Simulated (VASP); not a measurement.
A convergence study with VASP on SnSe (space group no. 62 when undisturbed): a few settings are varied, all else stays as given below, so the limit is that of these other settings. One atom is moved off its site, so that forces are finite.

```xyz
8
Lattice="11.6295 0.0000 0.0000 0.0000 4.1139 0.0000 0.0000 0.0000 4.6868" Properties=species:S:1:pos:R:3 pbc="T T T"
Sn     7.1962     3.0854     1.8148
Sn     4.4333     1.0285     2.9220
Sn    10.2480     1.0285     4.1082
Sn     1.3815     3.0854     0.5786
Se     1.7276     1.0285     2.3864
Se     9.9019     3.0854     2.3004
Se     4.0872     3.0854     0.0430
Se     7.5423     1.0285     4.6438
```

The numbers are results of PBE GGA, VASP's PBE PAW potentials (set 64) (plane waves; VASP), not measurements. The last row used: 300 eV cut-off, 6×16×14 Γ-centred mesh shifted by (0.5, 0.5, 0.5), Gaussian smearing of 0.010 eV, potentials Sn_d Se.

```
setting       E (eV/atom)  pressure (GPa)  largest force (eV/Å)  irreducible k-points
------------  -----------  --------------  --------------------  --------------------
1×2×1 mesh        -4.7766           -5.20                 1.189                     1
1×2×2 mesh        -4.1394            0.86                 0.366                     1
1×3×2 mesh        -4.1396            1.06                 0.382                     2
1×3×3 mesh        -4.1505            0.82                 0.496                     4
2×4×3 mesh        -4.1032            1.22                 0.336                     6
2×4×4 mesh        -4.1058            1.17                 0.326                     8
2×5×4 mesh        -4.1055            1.17                 0.309                    12
2×5×5 mesh        -4.1050            1.18                 0.310                    15
2×6×5 mesh        -4.1057            1.18                 0.304                    15
3×6×6 mesh        -4.1030            1.22                 0.295                    27
3×7×6 mesh        -4.1035            1.21                 0.294                    36
3×8×7 mesh        -4.1035            1.20                 0.294                    44
3×9×8 mesh        -4.1036            1.20                 0.294                    60
4×9×8 mesh        -4.1033            1.21                 0.293                    80
4×10×9 mesh       -4.1033            1.21                 0.293                    90
4×12×10 mesh      -4.1033            1.21                 0.293                   120
5×13×11 mesh      -4.1033            1.21                 0.293                   196
5×14×13 mesh      -4.1033            1.21                 0.293                   231
6×16×14 mesh      -4.1033            1.21                 0.293                   336
```

Left out are rungs that failed or repeat a setting and relaxations that didn't move; long series are thinned to 24 rows.

The structure comes from a computed database's SnSe entry (space group no. 62); how it stands against other phases isn't given here. The cell was not relaxed at this level, it is distorted from the ideal structure.
